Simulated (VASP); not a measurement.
Method: exact exchange on PBE orbitals, VASP's PBE PAW potentials (set 64) (plane waves; VASP).

VASP ran on this input.

POSCAR:
```
C
1
    0.0000000000     1.7593960000     1.7593960000
    1.7593960000     0.0000000000     1.7593960000
    1.7593960000     1.7593960000     0.0000000000
C
2
Direct
  0.0000000000   0.0000000000   0.0000000000
  0.2500000000   0.2500000000   0.2500000000
```

**KPOINTS**
```
Automatic mesh
0
Gamma
4 4 4
0 0 0
```

**INCAR**
```
AEXX=1.0
AGGAC=0.0
ALDAC=0.0
ALGO=Eigenval
EDIFF=1E-8
ENCUT=500
GGA=PE
ISMEAR=0
ISYM=3
LASPH=.TRUE.
LCHARG=.FALSE.
LHFCALC=.TRUE.
LREAL=.FALSE.
LWAVE=.FALSE.
NELM=1
PREC=Normal
PRECFOCK=Normal
SIGMA=0.01
SYSTEM=C
```

POTCAR, in this order: C_GW_new (PBE.64 set). Program: vasp_std. Read from the step before: WAVECAR.

Output of the run:

OUTCAR:
```
 ion  position               nearest neighbor table
   1  0.000  0.000  0.000-   2 1.52   2 1.52   2 1.52   2 1.52
   2  0.250  0.250  0.250-   1 1.52   1 1.52   1 1.52   1 1.52
  LATTYP: Found a face centered cubic cell.
 ALAT       =     3.5187920000
 Subroutine PRICEL returns:
 Original cell was already a primitive cell.
 Subroutine GETGRP returns: Found 48 space group operations
The static configuration has the point symmetry T_d .
 The point group associated with its full space group is O_h .
The dynamic configuration has the point symmetry T_d .
 Subroutine INISYM returns: Found 48 space group operations
 Subroutine IBZKPT returns following result:
 Found      8 irreducible k-points:

 Following reciprocal coordinates:
            Coordinates               Weight
  0.000000  0.000000  0.000000      1.000000
  0.250000  0.000000  0.000000      8.000000
  0.500000  0.000000  0.000000      4.000000
  0.250000  0.250000  0.000000      6.000000
  0.500000  0.250000  0.000000     24.000000
 -0.250000  0.250000  0.000000     12.000000
  0.500000  0.500000  0.000000      3.000000
 -0.250000  0.500000  0.250000      6.000000
...
```

### OSZICAR
```
       N       E                     dE             d eps       ncg     rms          rms(c)
EIG:   1    -0.303175650423E+02   -0.30318E+02    0.00000E+00     0   0.000E+00
   1 F= -.30317565E+02 E0= -.30317565E+02  d E =-.591606E-28
```

File OUTCAR:
```
------------------------ aborting loop because EDIFF is reached ----------------------------------------
  volume of cell :       10.89
      direct lattice vectors                 reciprocal lattice vectors
     0.000000000  1.759396000  1.759396000    -0.284188437  0.284188437  0.284188437
     1.759396000  0.000000000  1.759396000     0.284188437 -0.284188437  0.284188437
     1.759396000  1.759396000  0.000000000     0.284188437  0.284188437 -0.284188437
 POSITION                                       TOTAL-FORCE (eV/Angst)
 -----------------------------------------------------------------------------------
      0.00000      0.00000      0.00000         0.000000      0.000000      0.000000
      0.87970      0.87970      0.87970        -0.000000     -0.000000     -0.000000
 -----------------------------------------------------------------------------------
    total drift:                                0.000000      0.000000      0.000000
  FREE ENERGIE OF THE ION-ELECTRON SYSTEM (eV)
  ---------------------------------------------------
  free  energy   TOTEN  =       -30.3175650423 eV

  energy  without entropy=      -30.3175650423  energy(sigma->0) =      -30.31756504

  exchange ACFDT corr.  =         0.00000000  see jH, gK, PRB 81, 115126
```
(Selected blocks of OUTCAR.)

The energy is the exact-exchange total energy on fixed PBE orbitals; it contains no correlation energy.

The compound is C in the diamond structure. This cell is one point of a volume scan, at 0.96 of the reference volume. The k-mesh is coarse (spacing up to 0.77 per Å, 2π included), so the numbers may not be converged in it.
